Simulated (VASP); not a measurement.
Level of theory: PBE GGA with spin-orbit coupling, VASP's PBE PAW potentials (set 64) (plane waves; VASP).

Input for VASP

KPOINTS:
```
Regular mesh
0
Gamma
4 4 2
```

POSCAR:
```
I
1.0
  2.4029040000  -3.6469960000   0.0000000000
  2.4029040000   3.6469960000   0.0000000000
  0.0000000000   0.0000000000   9.8223070000
I
4
Cartesian
  4.0657135680  -0.0000000000   8.6730970810
  3.1429984320  -0.0000000000   3.7619435810
  1.6628095680   0.0000000000   6.0603634190
  0.7400944320   0.0000000000   1.1492099190
```

**INCAR**
```
SYSTEM = I
PREC = Accurate
ENCUT = 300
EDIFF = 1E-6
NELM = 100
ALGO = Normal
LREAL = .FALSE.
LASPH = .TRUE.
ISMEAR = -1
SIGMA = 0.01
GGA = PE
LMAXMIX = 4
LWAVE = .FALSE.
LCHARG = .FALSE.
ISIF = 2
LSORBIT = .TRUE.
LNONCOLLINEAR = .TRUE.
MAGMOM = 0.0 0.0 0.0 0.0 0.0 0.0 0.0 0.0 0.0 0.0 0.0 0.0
GGA_COMPAT = .FALSE.
LORBIT = 11
```

POTCAR, in this order: I (PBE.64 set). Program: vasp_ncl.

**Question.** Predict the energy per atom (σ→0), pressure, largest force, band gap (on the k-mesh).

**Answer.** 
```json
{
  "energy per atom (σ→0)": "-1.643 eV/atom",
  "band gap (on the k-mesh)": "0.92 eV",
  "pressure": "1.09 GPa",
  "largest_force": "0.522 eV/Å"
}
```

**OSZICAR**
```
...
DAV:   9    -0.657073982063E+01    0.24281E-02   -0.10152E-02  1060   0.541E-01    0.166E-01
DAV:  10    -0.657078402674E+01   -0.44206E-04   -0.51719E-04  1120   0.129E-01    0.816E-02
DAV:  11    -0.657083890882E+01   -0.54882E-04   -0.59062E-05  1076   0.515E-02    0.196E-02
DAV:  12    -0.657084445998E+01   -0.55512E-05   -0.73994E-06  1108   0.171E-02    0.887E-03
DAV:  13    -0.657084560540E+01   -0.11454E-05   -0.74602E-07   640   0.592E-03    0.397E-03
DAV:  14    -0.657084668004E+01   -0.10746E-05   -0.86025E-07   632   0.611E-03    0.148E-03
DAV:  15    -0.657084683137E+01   -0.15133E-06   -0.22111E-07   608   0.300E-03
   1 F= -.65708468E+01 E0= -.65708468E+01  d E =-.529941E-12  mag=    -0.0000     0.0000     0.0000
```

The structure is a typed I crystal. The cell was not relaxed at this level. The run is one of a series of settings (GGA_COMPAT = .FALSE., LNONCOLLINEAR = .TRUE., LSORBIT = .TRUE., MAGMOM = 0.0 0.0 0.0 0.0 0.0 0.0 0.0 0.0 0.0 0.0 0.0 0.0, program vasp_ncl against the base run), some of them coarse on purpose.
